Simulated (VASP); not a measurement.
Output of a VASP run:

### OSZICAR
```
...
DAV:   3    -0.126719097771E+02   -0.65142E+02   -0.64777E+02  1705   0.194E+02
DAV:   4    -0.140855294279E+02   -0.14136E+01   -0.14121E+01  1740   0.311E+01
DAV:   5    -0.140983934598E+02   -0.12864E-01   -0.12863E-01  1691   0.289E+00    0.148E+01
DAV:   6    -0.113198635558E+02    0.27785E+01   -0.84279E+00  2419   0.471E+01    0.907E+00
DAV:   7    -0.114337957031E+02   -0.11393E+00   -0.21956E+00  1509   0.107E+01    0.557E+00
DAV:   8    -0.114549948038E+02   -0.21199E-01   -0.70583E-01  2373   0.180E+01    0.188E+00
DAV:   9    -0.113918370900E+02    0.63158E-01   -0.23257E-01  2608   0.151E+01    0.231E-01
DAV:  10    -0.113968114033E+02   -0.49743E-02   -0.57716E-02  2056   0.255E+00    0.239E-01
DAV:  11    -0.113961342061E+02    0.67720E-03   -0.44122E-03  2329   0.140E+00    0.725E-02
DAV:  12    -0.113962371491E+02   -0.10294E-03   -0.13171E-03  1593   0.266E-01    0.329E-02
DAV:  13    -0.113962136076E+02    0.23541E-04   -0.74413E-05  2033   0.139E-01    0.645E-03
DAV:  14    -0.113962141795E+02   -0.57181E-06   -0.73003E-06  2183   0.861E-02    0.629E-03
DAV:  15    -0.113962136998E+02    0.47966E-06   -0.50052E-06  2266   0.501E-02    0.248E-03
DAV:  16    -0.113962136751E+02    0.24710E-07   -0.90001E-07  1663   0.694E-03
   1 F= -.11396214E+02 E0= -.11396214E+02  d E =-.113962E+02
       N       E                     dE             d eps       ncg     rms          rms(c)
DAV:   1    -0.113980361966E+02   -0.18225E-02   -0.13973E-01  1502   0.290E+00    0.306E-01
DAV:   2    -0.113974084164E+02    0.62778E-03   -0.48373E-03  1789   0.724E-01    0.179E-01
DAV:   3    -0.113968464179E+02    0.56200E-03   -0.43286E-04  2210   0.302E-01    0.233E-02
DAV:   4    -0.113968533329E+02   -0.69150E-05   -0.14064E-04  1544   0.896E-02    0.105E-02
DAV:   5    -0.113968531580E+02    0.17492E-06   -0.59436E-06  1784   0.409E-02    0.345E-03
DAV:   6    -0.113968531581E+02   -0.15189E-09   -0.16762E-06  1677   0.213E-02    0.148E-03
DAV:   7    -0.113968531743E+02   -0.16134E-07   -0.90147E-08   905   0.456E-03
   2 F= -.11396853E+02 E0= -.11396853E+02  d E =-.639499E-03
       N       E                     dE             d eps       ncg     rms          rms(c)
DAV:   1    -0.113998561377E+02   -0.30030E-02   -0.31082E-01  1488   0.432E+00    0.456E-01
DAV:   2    -0.113984624905E+02    0.13936E-02   -0.10770E-02  1796   0.108E+00    0.267E-01
DAV:   3    -0.113972126795E+02    0.12498E-02   -0.96500E-04  2234   0.451E-01    0.346E-02
DAV:   4    -0.113972279773E+02   -0.15298E-04   -0.31054E-04  1544   0.133E-01    0.157E-02
DAV:   5    -0.113972276435E+02    0.33378E-06   -0.13139E-05  1784   0.577E-02    0.509E-03
DAV:   6    -0.113972276250E+02    0.18525E-07   -0.35636E-06  1698   0.299E-02    0.224E-03
DAV:   7    -0.113972276613E+02   -0.36332E-07   -0.19550E-07  1214   0.679E-03
   3 F= -.11397228E+02 E0= -.11397228E+02  d E =-.101399E-02
       N       E                     dE             d eps       ncg     rms          rms(c)
DAV:   1    -0.113972864088E+02   -0.58784E-04   -0.21821E-02  1488   0.114E+00    0.695E-02
DAV:   2    -0.113973019212E+02   -0.15512E-04   -0.68334E-04  1698   0.221E-01    0.412E-02
DAV:   3    -0.113972783328E+02    0.23588E-04   -0.12466E-05  2049   0.448E-02    0.128E-02
DAV:   4    -0.113972762373E+02    0.20955E-05   -0.49276E-06  1993   0.215E-02    0.222E-03
DAV:   5    -0.113972762798E+02   -0.42508E-07   -0.45303E-07  1538   0.806E-03
   4 F= -.11397276E+02 E0= -.11397276E+02  d E =-.486185E-04
```

### OUTCAR
```
------------------------ aborting loop because EDIFF is reached ----------------------------------------
  FORCE on cell =-STRESS in cart. coord.  units (eV):
  Direction    XX          YY          ZZ          XY          YZ          ZX
  --------------------------------------------------------------------------------------
  Total        1.5347252      1.5347252      1.5602390      0.0000000      0.0000000      0.0000000
  in kB       35.5416407     35.5416407     36.1324980      0.0000000      0.0000000      0.0000000
  external PRESSURE =      35.7385931 kB  Pullay stress =       0.0000000 kB
  volume of cell :       69.18
      direct lattice vectors                 reciprocal lattice vectors
     4.685016589 -0.000000000  0.000000000     0.213446416  0.000000000  0.000000000
    -0.000000000  4.685016589  0.000000000     0.000000000  0.213446416  0.000000000
     0.000000000  0.000000000  3.151965568     0.000000000  0.000000000  0.317262349
 POSITION                                       TOTAL-FORCE (eV/Angst)
 -----------------------------------------------------------------------------------
      0.00000     -0.00000      3.15197        -0.000000     -0.000000      0.000000
      2.34251      2.34251      1.57598        -0.000000     -0.000000      0.000000
      1.41804      1.41804      3.15197         0.005453      0.005453     -0.000000
      3.76055      0.92447      1.57598         0.005453     -0.005453      0.000000
      0.92447      3.76055      1.57598        -0.005453      0.005453      0.000000
      3.26698      3.26698      0.00000        -0.005453     -0.005453      0.000000
 -----------------------------------------------------------------------------------
    total drift:                                0.000000      0.000000      0.000000
  FREE ENERGIE OF THE ION-ELECTRON SYSTEM (eV)
  ---------------------------------------------------
  free  energy   TOTEN  =       -11.3972762798 eV

  energy  without entropy=      -11.3972762798  energy(sigma->0) =      -11.39727628

 reached required accuracy - stopping structural energy minimisation
```
(Selected blocks of OUTCAR.)

### POSCAR
```
ZnF2
1
    4.6970586259     0.0000000000     0.0000000000
    0.0000000000     4.6970586259     0.0000000000
    0.0000000000     0.0000000000     3.1358246448
Zn F
2 4
Direct
  0.0000000000   0.0000000000   0.0000000000
  0.5000000000   0.5000000000   0.5000000000
  0.3030216858   0.3030216858   0.0000000000
  0.8030216858   0.1969783142   0.5000000000
  0.1969783142   0.8030216858   0.5000000000
  0.6969783142   0.6969783142   0.0000000000
```

**Question.** Write an INCAR and KPOINTS that could have produced this output.

**Answer.** One answer among several that fit: the input of the run itself, rev-vdW-DF2, plane waves, VASP's PBE PAW potentials (set 64).

File KPOINTS:
```
K-points
0
Gamma
  5 5 7
```

INCAR:
```
AGGAC  =  0.0
ALGO  =  Normal
EDIFF  =  1E-7
EDIFFG  =  -0.01
ENCUT  =  520
GGA  =  MK
IBRION  =  2
ISIF  =  4
ISMEAR  =  0
LASPH  =  .TRUE.
LCHARG  =  .FALSE.
LMAXMIX  =  4
LREAL  =  .FALSE.
LUSE_VDW  =  .TRUE.
LWAVE  =  .FALSE.
NELM  =  100
NSW  =  30
PARAM1  =  0.1234568
PARAM2  =  0.7114
PREC  =  Accurate
SIGMA  =  0.05
SYSTEM  =  ZnF2
ZAB_VDW  =  -1.8867
```

POTCAR, in this order: Zn F (PBE.64 set). Program: vasp_std.

The compound is ZnF2 in the rutile structure. This cell is one point of a volume scan, at 0.97 of the reference volume. Symmetry was kept, so distortions that lower it aren't found.
